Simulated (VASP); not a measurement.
Computed with PBEsol GGA, VASP's PBE PAW potentials (set 64) (plane waves; VASP).

The input files of a VASP run:

### INCAR
```
SYSTEM=Na2O
PREC=Accurate; ENCUT=520; LREAL=.FALSE.
LASPH=.TRUE.; ICHARG=11
EDIFF=1E-7; NELM=100; ALGO=Normal
ISMEAR=0; SIGMA=0.05
GGA=PS
LWAVE=.FALSE.; LCHARG=.FALSE.; LORBIT=11
```

File POSCAR:
```
Na2O
1.0
  0.0000000000   2.7658664290   2.7658664290
  2.7658664290   0.0000000000   2.7658664290
  2.7658664290   2.7658664290   0.0000000000
Na O
2 1
Cartesian
  1.3829332145   1.3829332145   1.3829332145
  4.1487996435   4.1487996435   4.1487996435
  0.0000000000   0.0000000000   0.0000000000
```

KPOINTS:
```
k-points along high-symmetry lines
15
Line-mode
Reciprocal
  0.000000   0.000000   0.000000 ! GAMMA
  0.500000   0.000000   0.500000 ! X

  0.500000   0.000000   0.500000 ! X
  0.625000   0.250000   0.625000 ! U

  0.375000   0.375000   0.750000 ! K
  0.000000   0.000000   0.000000 ! GAMMA

  0.000000   0.000000   0.000000 ! GAMMA
  0.500000   0.500000   0.500000 ! L

  0.500000   0.500000   0.500000 ! L
  0.500000   0.250000   0.750000 ! W

  0.500000   0.250000   0.750000 ! W
  0.500000   0.000000   0.500000 ! X
```

POTCAR, in this order: Na_pv O (PBE.64 set). Program: vasp_std. Read from the step before: CHGCAR.

What VASP printed:

OSZICAR:
```
       N       E                     dE             d eps       ncg     rms          rms(c)
DAV:   1     0.149771355100E+03    0.14977E+03   -0.11357E+04  2532   0.179E+03
DAV:   2    -0.268799770979E+00   -0.15004E+03   -0.14636E+03  2790   0.403E+02
DAV:   3    -0.111905415974E+02   -0.10922E+02   -0.10418E+02  3032   0.103E+02
DAV:   4    -0.113703499479E+02   -0.17981E+00   -0.17974E+00  2886   0.139E+01
DAV:   5    -0.113727111961E+02   -0.23612E-02   -0.23612E-02  3024   0.162E+00
DAV:   6    -0.113727556941E+02   -0.44498E-04   -0.44498E-04  2934   0.237E-01
DAV:   7    -0.113727571930E+02   -0.14988E-05   -0.14987E-05  3024   0.413E-02
DAV:   8    -0.113727572499E+02   -0.56987E-07   -0.56986E-07  2880   0.799E-03
   1 F= -.11372757E+02 E0= -.11372757E+02  d E =-.242060E-15
```

OUTCAR:
```
 val. band max:        0.3756407021   @ k =   0.1339   0.1339   0.2679

 cond. band min:       2.3141821298   @ k =   0.0000   0.0000   0.0000



 k-point     1 :       0.0000    0.0000    0.0000
  band No.  band energies     occupation
      1     -21.3624      2.00000
      2     -21.3624      2.00000
      3     -21.3624      2.00000
      4     -21.1481      2.00000
      5     -21.1481      2.00000
      6     -21.1481      2.00000
      7     -14.1947      2.00000
      8       0.3685      2.00000
      9       0.3685      2.00000
     10       0.3685      2.00000
     11       2.3142      0.00000
     12      13.2578      0.00000
     13      13.2578      0.00000
     14      13.2578      0.00000

 k-point     2 :       0.0357    0.0000    0.0357
  band No.  band energies     occupation
      1     -21.3631      2.00000
      2     -21.3631      2.00000
      3     -21.3591      2.00000
      4     -21.1529      2.00000
      5     -21.1477      2.00000
      6     -21.1477      2.00000
      7     -14.1907      2.00000
      8       0.3184      2.00000
      9       0.3653      2.00000
     10       0.3653      2.00000
     11       2.3914      0.00000
     12      13.1557      0.00000
     13      13.1557      0.00000
     14      13.2162      0.00000

 k-point     3 :       0.0714    0.0000    0.0714
  band No.  band energies     occupation
      1     -21.3652      2.00000
      2     -21.3652      2.00000
      3     -21.3492      2.00000
      4     -21.1671      2.00000
      5     -21.1465      2.00000
      6     -21.1465      2.00000
      7     -14.1790      2.00000
      8       0.1901      2.00000
      9       0.3558      2.00000
     10       0.3558      2.00000
     11       2.6002      0.00000
     12      12.9482      0.00000
     13      12.9486      0.00000
     14      13.0477      0.00000

 k-point     4 :       0.1071    0.0000    0.1071
  band No.  band energies     occupation
      1     -21.3685      2.00000
...
```

The density is held fixed in this step, so its total energy and stress have no physical meaning.

The compound is Na2O in the antifluorite structure. It was relaxed first.
